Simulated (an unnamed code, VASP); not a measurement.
# Si26O15 (amorphous SiO2 against Si(100), +1 O) in two plane-wave programs, part 2 of 2

Aim: how closely do two programs agree when they are given the same cell, functional and k mesh? Of the first pair: The structure shown is the start of the unnamed-code relaxation below; VASP solves that cell, so the two are compared at the walk's first step.

VASP 6.6.1 and the unnamed code.

So far: The starting structure; the unnamed code: relaxation, PBE; VASP: single point, PBE, start cell, pair 1.

### 3. VASP: single point, PBE, start cell, pair 1 (continued)

Level of this step: PBE; plane waves and PAW (Si, O) (VASP).

Numbers of over 12 decimals in the logs are rounded to 6 here.

Parts of OUTCAR (step 3):

```text
  FREE ENERGIE OF THE ION-ELECTRON SYSTEM (eV)
  ---------------------------------------------------
  free  energy   TOTEN  =      -801.1237546683 eV

  energy  without entropy=     -800.9992151403  energy(sigma->0) =     -801.06148490

[... 1 further part left out ...]
```

The run ends at a pressure of 0.27 GPa, with forces up to 1.5 eV/Å.

### 4. Comparison

Known differences besides the potentials themselves: the cutoff is 420 eV in the unnamed code and 520 eV in VASP (PREC = Accurate, projectors in real space). Total energies have different zeros and are not compared.

Forces on 9 of the 123 atoms, those with the largest forces and the largest differences (eV/Å; atoms numbered as in POSCAR):

```tsv
atom	unnamed code x, y, z	VASP x, y, z
Si2	1.126, 0.915, 0.337	1.102, 0.894, 0.351
Si27	0.681, -0.381, -1.213	0.673, -0.372, -1.215
Si39	-0.772, 0.540, 0.605	-0.747, 0.515, 0.574
Si41	0.405, -0.993, -0.533	0.395, -0.974, -0.554
Si66	0.000, 0.234, 0.290	0.037, 0.182, 0.263
Si71	0.296, 0.423, -0.292	0.357, 0.464, -0.275
Si77	-0.490, -0.094, -0.948	-0.471, -0.070, -0.873
O97	-0.338, -0.795, 0.701	-0.344, -0.803, 0.712
O113	0.234, 0.214, -0.950	0.237, 0.218, -0.981
```

The forces differ by 16 meV/Å r.m.s., which is 5.5 % of the r.m.s. force of 0.290 eV/Å (both taken over all components).

### 5. The unnamed code: relaxation, PBE

This run makes the geometry at which the two programs are then compared. The cell compared in this pair holds 2238.80 Å³, against 2233.86 Å³ for the pair before.

The structure compared here is the end of the unnamed-code relaxation.

This is the run of step 2 again, met here at its other cell.

### 6. VASP: single point, PBE, cell relaxed in part, pair 2

The same cell, functional, mesh and smearing now go to VASP, with its own data sets.

Contents of INCAR:

```
SYSTEM = Si26O15
PREC = Accurate
ENCUT = 600
EDIFF = 1E-06
NELM = 120
ISMEAR = -1
SIGMA = 0.025
LREAL = Auto
ALGO = Normal
GGA = PE
NBANDS = 384
LORBIT = 11
LWAVE = .FALSE.
LCHARG = .FALSE.
ISIF = 2
LASPH = .TRUE.
GGA_COMPAT = .FALSE.
NCORE = 4
```

Contents of POSCAR:

```
Si26O15
1.0
   10.9000000000      0.0000000000      0.0000000000
    0.0000000000     10.9000000000      0.0000000000
    0.0000000000      0.0000000000     18.8435550000
Si O
78 45
Direct
    0.0067600000      0.0058400000      0.2765700000
    0.1342500000      0.1773600000      0.0508600000
    0.9946900000      0.2687500000      0.1264300000
    0.1340800000      0.3853700000      0.1914300000
    0.2527200000      0.0265000000      0.1184500000
    0.3872500000      0.1393400000      0.1905600000
    0.2516300000      0.2495400000      0.2642000000
    0.4457300000      0.4371900000      0.0598200000
    0.1380600000      0.1208400000      0.3492400000
    0.0035200000      0.2480800000      0.4159300000
    0.0811500000      0.4170500000      0.4788400000
    0.2499200000      0.9800500000      0.4268800000
    0.3668900000      0.1227400000      0.4924700000
    0.3700400000      0.3738100000      0.3375700000
    0.9999500000      0.5008100000      0.2621100000
    0.2024900000      0.6885200000      0.0630100000
    0.0198000000      0.7607900000      0.1207400000
    0.1318500000      0.8964100000      0.1944300000
    0.2775200000      0.5149400000      0.1272700000
    0.3959800000      0.6374900000      0.2013000000
    0.2621400000      0.7681100000      0.2621400000
    0.3419000000      0.8501600000      0.0738700000
    0.1322600000      0.6297300000      0.3227900000
    0.0102700000      0.7357100000      0.4011900000
    0.1699800000      0.7874000000      0.4811300000
    0.2362000000      0.4985200000      0.4021700000
    0.3707800000      0.6213800000      0.4648500000
    0.3795200000      0.8862700000      0.3415900000
    0.5041200000      0.0111200000      0.2674600000
    0.6697200000      0.1629100000      0.0584700000
[... 87 atom lines left out ...]
    0.2006400000      0.2997700000      0.0086100000
    0.9674800000      0.3841500000      0.8797100000
    0.4910000000      0.6515900000      0.8867300000
    0.5019400000      0.3923100000      0.8788700000
    0.6174900000      0.5185800000      0.7683100000
    0.9330600000      0.1721100000      0.8022000000
```

Contents of KPOINTS:

```
Automatic mesh
0
Gamma
1 1 1
0 0 0
```

Potentials, in the order of the species: Si and O (PBE family, release 64).

Started as:

```console
mpirun -np 16 vasp_gam
```

What it wrote:

```text
[... set-up lines as in an earlier step ...]
 entering main loop
       N       E                     dE             d eps       ncg     rms          rms(c)
DAV:   1     0.476117798849E+04    0.47612E+04   -0.31925E+05   768   0.157E+03
DAV:   2    -0.290681267666E+03   -0.50519E+04   -0.47982E+04   928   0.313E+02
DAV:   3    -0.863750465497E+03   -0.57307E+03   -0.56572E+03   920   0.107E+02
DAV:   4    -0.880901216837E+03   -0.17151E+02   -0.17057E+02   912   0.200E+01
[...]
DAV:  26    -0.804553638470E+03    0.19710E-05   -0.12707E-05   872   0.587E-03    0.405E-03
DAV:  27    -0.804553637249E+03    0.12220E-05   -0.20045E-06   576   0.254E-03    0.280E-03
DAV:  28    -0.804553637916E+03   -0.66771E-06   -0.39923E-06   552   0.273E-03
   1 F= -.80455364E+03 E0= -.80452338E+03  d E =-.605128E-01
```

Parts of OUTCAR (step 6):

```text
  FREE ENERGIE OF THE ION-ELECTRON SYSTEM (eV)
  ---------------------------------------------------
  free  energy   TOTEN  =      -804.5536379162 eV

  energy  without entropy=     -804.4931251053  energy(sigma->0) =     -804.52338151

[... 1 part as in an earlier step ...]
```

The run ends at a pressure of -0.27 GPa, with forces up to 0.10 eV/Å.

### 7. Side by side

What differs besides the data sets and the points named for the pairs above, as far as they apply: the cutoff is 420 eV in the unnamed code and 600 eV in VASP (PREC = Accurate, projectors in real space). Total energies have different zeros and are not compared.

The two programs side by side:

```tsv
quantity	unnamed code	VASP	difference
pressure (GPa)	-0.21	-0.27	+0.06
gap on the k mesh (eV)	0.057	0.057	0.000
```

The largest component of a force difference here is 73 meV/Å. A gap on the mesh is an upper bound, since the band edges may lie between its points.

### 8. Outcome

| Property | Result |
| --- | --- |
| r.m.s. force difference (single point, PBE, start cell, pair 1) | 5.5 % of the r.m.s. force |
| r.m.s. force difference (single point, PBE, cell relaxed in part, pair 2) | 16 meV/Å |

In words: The r.m.s. force difference is 5.5 % of the r.m.s. force (single point, PBE, start cell, pair 1), beyond the 3 % picked in this series as the mark of a large difference. What causes the difference of the single point, PBE, start cell, pair 1 pair stays open here. What causes the difference of the single point, PBE, cell relaxed in part, pair 2 pair stays open here. How closely two codes agree says nothing of how well the functional describes the real material.

[Lines on the potential files, build, host, timing and source positions are cut from VASP's logs without a mark.]

[Logs are printed without paths, hosts, clocks, repeated set-up lines and the standing remarks that a program may print on its own settings, such as how far it seeks lower states.]

[Hosts, paths, dates, database ids (printed as entryN), source tags and the programs' standing remarks are cut or masked in the printed files.]

[VASP runs that did not converge can be left out without a line of their own.]
